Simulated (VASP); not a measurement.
# Si37PO30 (an interface model) in VASP: single point with PBE

Aim: the single point of Si37PO30 (an interface model) with PBE.

All numbers are computed with VASP 6.6.1; they aren't measurements. Logs are shortened: lines on timing, memory, paths and dates and some standing lists are left out, and cuts for length are marked.

## (1) Starting point

The cell holds a interface, 68 atoms: a = 7.680 Å, b = 7.680 Å, c = 19.869 Å, α = 101.81°, β = 89.90°, γ = 90.00°.

The cell was built by a generator and needn't be a form met in nature.

## (2) Single point, PBE

Input file INCAR:

```
SYSTEM = Si37PO30
PREC = Accurate
ENCUT = 400
EDIFF = 1E-7
ISMEAR = 0
SIGMA = 0.02
LREAL = .False.
LASPH = .True.
NELM = 60
ALGO = Fast
ISIF = 2
LWAVE = .False.
LCHARG = .False.
GGA = PE
NBANDS = 206
NELECT = 332
```

Input file KPOINTS:

```
regular mesh
0
Gamma
  2 2 1
  0 0 0
```

Input file POSCAR:

```
Si37PO30
1.0
    7.6799969400      0.0000352300      0.0068515500
    0.0000352300      7.6795939000     -0.0789777700
    0.0173134200     -3.8655216700     19.4891854700
P Si O
1 37 30
Direct
    0.3279103400      0.2377303700      0.0250998800
    0.1709329600      0.7659116300      0.0197232600
    0.7291293000      0.2427706800      0.0057920900
    0.7856863000      0.7178535700      0.0081065800
    0.2509378100      0.5132896600      0.9386390900
    0.2465874400      0.0236059800      0.9273508900
    0.7487396100      0.4489364500      0.9321915400
    0.7650480600      0.9534853100      0.9405056400
    0.4984759300      0.4477038600      0.8653605300
    0.5071008600      0.9281282700      0.8694787800
    0.0017974500      0.4352757100      0.8652516800
    0.9954331200      0.9628122600      0.8583371900
    0.5029286600      0.6523039100      0.7915390500
    0.4924134600      0.1528522900      0.8010983400
    0.0050920500      0.6621046600      0.7992778300
    0.9892001300      0.1624827800      0.7852228900
    0.7604855800      0.6277524900      0.7251655300
    0.7288522800      0.1167650800      0.7226381300
    0.2454119600      0.6086149200      0.7247152700
    0.2545963700      0.1212912900      0.7240824600
    0.7465224200      0.8297287800      0.6480352900
    0.7462061500      0.3389420000      0.6591803800
    0.2479007600      0.8311261300      0.6604795200
    0.2520428100      0.3252213800      0.6474985800
    0.0125601000      0.8399046100      0.5864904600
    0.9850316200      0.2504935000      0.5864928300
    0.4824693800      0.7509492700      0.5856434300
    0.5138718300      0.3425979000      0.5840237600
    0.0188501800      0.2915567000      0.1225097000
    0.4868627000      0.7996969600      0.1216325200
    0.2476097000      0.5956491500      0.2108289500
    0.7481342100      0.0934448800      0.2077964900
    0.4991337900      0.3903045700      0.2971805800
    0.9979728400      0.8937148400      0.2975111900
    0.7485980600      0.6881079700      0.3853394100
    0.2482435300      0.1892618800      0.3854156600
    0.9993615200      0.4858237500      0.4733142700
    0.4979832900      0.9866406900      0.4729106700
    0.2759761700      0.4331614000      0.0109652900
    0.1282349700      0.9232121200      0.9795560200
    0.0843556000      0.4819673500      0.1692678500
    0.9085816600      0.1639267400      0.1646199200
    0.5880144000      0.9754037200      0.1654290200
    0.4103321900      0.6630906200      0.1680304300
    0.3426235500      0.4646694600      0.2548980900
    0.1541342100      0.7752197800      0.2543496700
    0.8448575400      0.9651497500      0.2526513100
    0.6510236800      0.2706393900      0.2515511100
    0.5965621600      0.5670839100      0.3411227100
    0.4046592900      0.2589216400      0.3416247800
    0.0925126200      0.0722371700      0.3417713100
    0.9021812800      0.7627191300      0.3417125900
    0.8412058900      0.5500745800      0.4283865600
    0.6543419100      0.8714785900      0.4279141600
    0.3385347800      0.0497878000      0.4283642400
    0.1577529800      0.3748262100      0.4280076600
    0.2035168300      0.2035857500      0.0891076300
    0.8830767900      0.3204993900      0.0622113200
    0.6317370500      0.7082239900      0.0653264900
    0.3147122200      0.8438503600      0.0793489100
    0.5365273900      0.2407143200      0.0457807200
    0.9760977400      0.7283683500      0.0498773600
    0.0631764200      0.6732325100      0.5221250300
    0.9357747800      0.3495961000      0.5221137900
    0.9998354000      0.0302031300      0.5580078900
    0.5657627600      0.1748044100      0.5201849300
    0.4320439400      0.8547804400      0.5229086700
    0.4955657800      0.5314481400      0.5549410500
```

Potentials or basis: VASP PAW PBE potentials, release 64 (P, Si, O).

Launch:

```console
$ cat potpaw_PBE.64/P/POTCAR potpaw_PBE.64/Si/POTCAR potpaw_PBE.64/O/POTCAR > POTCAR
$ mpirun -np 1 vasp_std > vasp.out
```

OUTCAR:

```text
SYSTEM = Si37PO30
   PREC = Accurate
   ENCUT = 400
   EDIFF = 1E-7
   ISMEAR = 0
   LREAL = .False.
   LASPH = .True.
   NELM = 60
   ISIF = 2
   GGA = PE
   NELECT = 332

 ion  position               nearest neighbor table
   1  0.328  0.238  0.025-  39 1.63  57 1.65  61 1.65   6 2.36  29 3.03   5 3.04
   2  0.171  0.766  0.020-  40 1.61  60 1.64  62 1.66   5 2.34   4 2.99   6 3.02  30 3.14
   3  0.729  0.243  0.006-  58 1.66  61 1.68   8 2.35   7 2.37
   4  0.786  0.718  0.008-  59 1.65  62 1.68   7 2.31   8 2.47   2 2.99
   5  0.251  0.513  0.939-  39 1.69   2 2.34   9 2.38  11 2.41   1 3.04
   6  0.247  0.024  0.927-  40 1.68  10 2.35   1 2.36  12 2.36   2 3.02
   7  0.749  0.449  0.932-   4 2.31   9 2.34  11 2.34   3 2.37
   8  0.765  0.953  0.941-   3 2.35  12 2.42  10 2.42   4 2.47
   9  0.498  0.448  0.865-   7 2.34  13 2.36  14 2.36   5 2.38
  10  0.507  0.928  0.869-   6 2.35  13 2.35  14 2.41   8 2.42
  11  0.002  0.435  0.865-   7 2.34  16 2.36  15 2.38   5 2.41
  12  0.995  0.963  0.858-  16 2.32   6 2.36  15 2.37   8 2.42
[... 12 lines left out ...]
  25  0.013  0.840  0.586-  63 1.66  65 1.67  23 2.34  21 2.39
  26  0.985  0.250  0.586-  64 1.66  65 1.67  22 2.35  24 2.39
  27  0.482  0.751  0.586-  67 1.66  68 1.67  23 2.33  21 2.39  28 3.14
  28  0.514  0.343  0.584-  66 1.66  68 1.67  22 2.33  24 2.39  27 3.14  38 3.15
  29  0.019  0.292  0.123-  58 1.64  41 1.64  42 1.65  57 1.65   1 3.03
  30  0.487  0.800  0.122-  59 1.63  60 1.64  44 1.64  43 1.64   2 3.14
  31  0.248  0.596  0.211-  45 1.64  46 1.64  41 1.65  44 1.65
  32  0.748  0.093  0.208-  48 1.64  47 1.64  42 1.65  43 1.65
  33  0.499  0.390  0.297-  45 1.64  49 1.64  48 1.64  50 1.64
  34  0.998  0.894  0.298-  46 1.64  47 1.64  52 1.64  51 1.64
  35  0.749  0.688  0.385-  49 1.63  52 1.63  54 1.65  53 1.65
  36  0.248  0.189  0.385-  50 1.63  51 1.64  55 1.65  56 1.65
  37  0.999  0.486  0.473-  63 1.64  64 1.64  56 1.64  53 1.64
  38  0.498  0.987  0.473-  67 1.64  66 1.64  54 1.64  55 1.64  28 3.15
  39  0.276  0.433  0.011-   1 1.63   5 1.69
  40  0.128  0.923  0.980-   2 1.61   6 1.68
  41  0.084  0.482  0.169-  29 1.64  31 1.65
  42  0.909  0.164  0.165-  29 1.65  32 1.65
  43  0.588  0.975  0.165-  30 1.64  32 1.65
  44  0.410  0.663  0.168-  30 1.64  31 1.65
[... 22 lines left out ...]
  67  0.432  0.855  0.523-  38 1.64  27 1.66
  68  0.496  0.531  0.555-  28 1.67  27 1.67

  LATTYP: Found a triclinic cell.
 ALAT       =    10.8611601543
 B/A-ratio  =     0.7071067812
 C/A-ratio  =     2.5016667510
 COS(alpha) =     0.0012764544
 COS(beta)  =     0.4946948501
 COS(gamma) =     0.7071067811

  Lattice vectors:

 A1 = (  -7.6800321700,  -7.6796291300,   0.0721262200)
 A2 = (  -7.6799969400,  -0.0000352300,  -0.0068515500)
 A3 = (  -0.0174191100, -19.1732600300, -19.2522521600)

Analysis of symmetry for initial positions (statically):
=====================================================================
 Subroutine PRICEL returns:
 Original cell was already a primitive cell.

 Routine SETGRP: Setting up the symmetry group for a
 triclinic supercell.

 Subroutine GETGRP returns: Found  1 space group operations
 (whereof  1 operations were pure point group operations)
 out of a pool of  2 trial point group operations.

The static configuration has the point symmetry C_1 .

Analysis of symmetry for dynamics (positions and initial velocities):
=====================================================================
 Subroutine PRICEL returns:
 Original cell was already a primitive cell.

 Routine SETGRP: Setting up the symmetry group for a
 triclinic supercell.

 Subroutine GETGRP returns: Found  1 space group operations
 (whereof  1 operations were pure point group operations)
 out of a pool of  2 trial point group operations.

The dynamic configuration has the point symmetry C_1 .

 Subroutine INISYM returns: Found  1 space group operations
 (whereof  1 operations are pure point group operations),
 and found     1 'primitive' translations
[... 167 lines left out ...]
     0.065104244 -0.000000895 -0.000058014     0.500000000  0.000000000  0.000000000
    -0.000011843  0.065240686  0.012939971     0.000000000  0.500000000  0.000000000
    -0.000045872  0.000528762  0.051415424     0.000000000 -0.000000000  1.000000000

  Length of vectors
     0.065104270  0.066511578  0.051418163

  Shift w.r.t. Gamma in fractional coordinates (k-lattice)
     0.000000000  0.000000000  0.000000000

 Subroutine IBZKPT returns following result:
 ===========================================

 Found      4 irreducible k-points:

 Following reciprocal coordinates:
            Coordinates               Weight
  0.000000  0.000000  0.000000      1.000000
  0.500000  0.000000 -0.000000      1.000000
 -0.000000  0.500000  0.000000      1.000000
  0.500000  0.500000  0.000000      1.000000
   k-points           NKPTS =      4   k-points in BZ     NKDIM =      4   number of bands    NBANDS=    206
   number of dos      NEDOS =    301   number of ions     NIONS =     68
   total plane-waves  NPLWV = 350000
   dimension x,y,z NGX =    50 NGY =   50 NGZ =  140
   dimension x,y,z NGXF=   100 NGYF=  100 NGZF=  280
   ions per type =               1  37  30
   NGX,Y,Z   is equivalent  to a cutoff of  10.82, 10.82, 11.71 a.u.
   NGXF,Y,Z  is equivalent  to a cutoff of  21.65, 21.65, 23.43 a.u.
 SYSTEM =  Si37PO30
   PREC   = accura    normal or accurate (medium, high low for compatibility)
   ISTART =      0    job   : 0-new  1-cont  2-samecut
   ICHARG =      2    charge: 1-file 2-atom 10-const
   ISPIN  =      1    spin polarized calculation?
   LNONCOLLINEAR =      F non collinear calculations
   LSORBIT =      F    spin-orbit coupling
   LASPH  =      T    aspherical Exc in radial PAW
   ENCUT  =  400.0 eV  29.40 Ry    5.42 a.u.  12.52 12.52 32.40*2*pi/ulx,y,z
   NELM   =     60;   NELMIN=  2; NELMDL= -5     # of ELM steps
   EDIFF  = 0.1E-06   stopping-criterion for ELM
   LREAL  =      F    real-space projection
   EDIFFG = 0.1E-05   stopping-criterion for IOM
   NSW    =      0    number of steps for IOM
   IBRION =     -1    ionic relax: 0-MD 1-quasi-New 2-CG
   NFREE  =      0    steps in history (QN), initial steepest desc. (CG)
   ISIF   =      2    stress and relaxation
   ISYM   =      2    0-nonsym 1-usesym 2-fastsym
   POTIM  = 0.5000    time-step for ionic-motion
   TEBEG  =    0.0;   TEEND  =   0.0 temperature during run
   PSTRESS=    0.0 pullay stress
   NELECT =     332.0000    total number of electrons
   NUPDOWN=      -1.0000    fix difference up-down
   EMIN   =  10.00;   EMAX   =-10.00  energy-range for DOS
   EFERMI =   0.00;   METHOD = LEGACY
   ISMEAR =     0;   SIGMA  =   0.02  broadening in eV -4-tet -1-fermi 0-gaus
   EFERMI_NEDOS =   21; number of points for ismear=-14 and -15
   IALGO  =     68    algorithm
   IMIX   =      4    mixing-type and parameters
     AMIX     =   0.40;   BMIX     =  1.00
     AMIX_MAG =   1.60;   BMIX_MAG =  1.00
  volume/ion in A,a.u.               =      16.87       113.84
  Fermi-wavevector in a.u.,A,eV,Ry     =   1.082893  2.046371 15.954972  1.172657
  Thomas-Fermi vector in A             =   2.218946
   LORBIT       =      0    0 simple, 1 ext, 2 COOP (PROOUT), +10 PAW based schemes
   GGA     = PE    functional components
   LHFCALC =     F    Hartree Fock is set to
   AEXX    =    0.0000 exact exchange contribution
   IVDW    =     0    specifies the selected vdW correction
   LEPSILON=     F    determine dielectric tensor
   LRPA    =     F    only Hartree local field effects (RPA)
 non-spin polarized calculation
 RMM-DIIS sequential band-by-band and
 Gauss-broadening in eV      SIGMA  =   0.02
  energy-cutoff  :      400.00
  volume of cell :     1147.11
 maximum number of plane-waves:     20859
   NGX = 25   NGY = 25   NGZ = 65

 number of electron     331.9999982 magnetization

 Free energy of the ion-electron system (eV)
  ---------------------------------------------------
  ext. energy  EPLUGINS =         0.00000000
  ---------------------------------------------------
  free energy    TOTEN  =      -472.96570469 eV

  energy without entropy =     -472.96570469  energy(sigma->0) =     -472.96570469

 E-fermi :   3.7796     XC(G=0):  -8.6571

 val. band max:        3.6255187298   @ k =   0.0000   0.0000   0.0000
 cond. band min:       4.2405047485   @ k =   0.5000   0.0000  -0.0000
 fundamental gap:      0.6149860187
 Fermi energy:         3.7796356183

 k-point     1 :       0.0000    0.0000    0.0000
  band No.  band energies     occupation
      1     -19.3620      2.00000
      2     -18.1848      2.00000
      3     -18.0310      2.00000
      4     -17.7884      2.00000
      5     -17.5232      2.00000
      6     -17.3336      2.00000
[... 713 lines left out ...]
    177       6.5182      0.00000
    178       6.6778      0.00000
 [bands above 178 left out]

------------------------ aborting loop because EDIFF is reached ----------------------------------------

  FORCE on cell =-STRESS in cart. coord.  units (eV):
  Direction    XX          YY          ZZ          XY          YZ          ZX
  --------------------------------------------------------------------------------------
  -------------------------------------------------------------------------------------
  Total      -46.5196641    -40.5659633    -28.6877317     -0.2370069     -0.0785319      0.4536835
  in kB      -64.9742496    -56.6586857    -40.0682996     -0.3310288     -0.1096859      0.6336620
  external PRESSURE =     -53.9004116 kB  Pullay stress =       0.0000000 kB

 VOLUME and BASIS-vectors are now :
 -----------------------------------------------------------------------------
  energy-cutoff  :      400.00
  volume of cell :     1147.11
      direct lattice vectors                 reciprocal lattice vectors
     7.679996940  0.000035230  0.006851550     0.130208489 -0.000001791 -0.000116027
     0.000035230  7.679593900 -0.078977770    -0.000023687  0.130481371  0.025879941
     0.017313420 -3.865521670 19.489185470    -0.000045872  0.000528762  0.051415424

 POSITION                                       TOTAL-FORCE (eV/Angst)
 -----------------------------------------------------------------------------------
      2.51879      1.72866      0.47265         0.062383      0.550040      0.596450
      1.31313      5.80566      0.32507        -0.023209     -0.177538      0.537514
      5.59982      1.84202      0.09871         1.172368      0.202850     -0.801818
      6.03423      5.48152      0.10668        -0.146115     -0.074438      0.121426
      1.94347      0.31354     18.25449        -0.126088      0.604294     -1.195987
      1.90985     -3.40340     18.07314        -0.066133     -0.505777      0.010875
[... 60 lines left out ...]
      3.32718      4.54307     10.12652         0.019949     -0.185387      0.376019
      3.81557      1.93619     10.77677         0.014144     -0.024099      0.206998
 -----------------------------------------------------------------------------------
    total drift:                               -0.003277      0.003078     -0.001545

  FREE ENERGIE OF THE ION-ELECTRON SYSTEM (eV)
  ---------------------------------------------------
  free  energy   TOTEN  =      -472.9657046892 eV

  energy  without entropy=     -472.9657046892  energy(sigma->0) =     -472.96570469
```

It took 40 min on 1 thread of Intel Xeon Platinum 8259CL at 2.50GHz (Skylake/Cascade Lake), shared host; peak memory 1 GiB.

What came out:

- Free energy: -472.9657 eV
- Largest force: 3.308 eV/Å
- Band gap on the k mesh: 0.61 eV, indirect (least direct gap 0.66 eV)

Forces on the atoms (eV/Å):
```
P    0.062  0.550  0.596
Si  -0.023 -0.178  0.538
Si   1.172  0.203 -0.802
Si  -0.146 -0.074  0.121
Si  -0.126  0.604 -1.196
Si  -0.066 -0.506  0.011
Si  -0.060  0.048  0.066
Si  -0.050 -0.070  0.079
Si   0.039 -0.043  0.073
Si   0.206  0.300  0.166
Si  -0.052 -0.077  0.032
Si  -0.357  0.205 -0.049
Si  -0.164 -0.083 -0.008
Si  -0.080  0.035  0.000
Si   0.177 -0.082  0.083
Si   0.078  0.013  0.001
Si  -0.053  0.126 -0.028
Si   0.016 -0.028 -0.022
Si   0.003  0.013 -0.050
Si   0.006 -0.012 -0.045
Si  -0.007  0.019  0.051
Si   0.017 -0.047  0.091
Si  -0.008  0.012  0.044
Si   0.007 -0.008  0.068
Si   0.102 -0.058 -0.350
Si  -0.013  0.045 -0.391
Si  -0.089  0.037 -0.349
Si   0.002 -0.012 -0.405
Si  -1.529  0.630  1.379
Si   0.219 -0.016  0.624
Si   0.161  0.226  0.775
Si  -0.129 -0.170  0.706
Si   0.039  0.003  0.365
Si  -0.026  0.010  0.319
Si   0.003  0.003 -0.078
Si  -0.009 -0.009 -0.076
Si  -0.004  0.014 -0.488
Si  -0.004 -0.028 -0.499
O    0.765 -2.715  1.729
O    0.301  0.682 -0.278
O   -0.066 -0.451 -0.592
O    0.488  0.300 -0.546
O   -0.124 -0.046 -0.304
O    0.039  0.041 -0.329
O   -0.136  0.087 -0.290
O    0.095 -0.162 -0.263
O   -0.083  0.141 -0.248
O    0.119 -0.104 -0.275
O   -0.031 -0.050 -0.070
O    0.023  0.046 -0.074
O   -0.013 -0.034 -0.062
O    0.020  0.034 -0.061
O    0.068 -0.038  0.140
O   -0.075  0.038  0.145
O    0.077 -0.031  0.146
O   -0.069  0.032  0.141
O    2.442  0.439 -1.928
O    0.051 -0.091 -0.129
O    0.044 -0.042 -0.219
O   -0.218  0.095 -0.303
O   -3.211  0.174  0.480
O    0.169  0.030 -0.122
O   -0.022  0.193  0.368
O    0.000 -0.203  0.390
O   -0.012  0.028  0.210
O    0.006  0.219  0.412
O    0.020 -0.185  0.376
O    0.014 -0.024  0.207
```

Caveat: the cell is charged against a uniform background, so pressure and absolute levels hang on convention; the cutoff is under 1.25 times the usual one of these potentials, so pressure, stress and relaxed cells hold a basis-set (Pulay) error. Expect the measured gap to be larger: semilocal functionals such as PBE lack the derivative discontinuity.
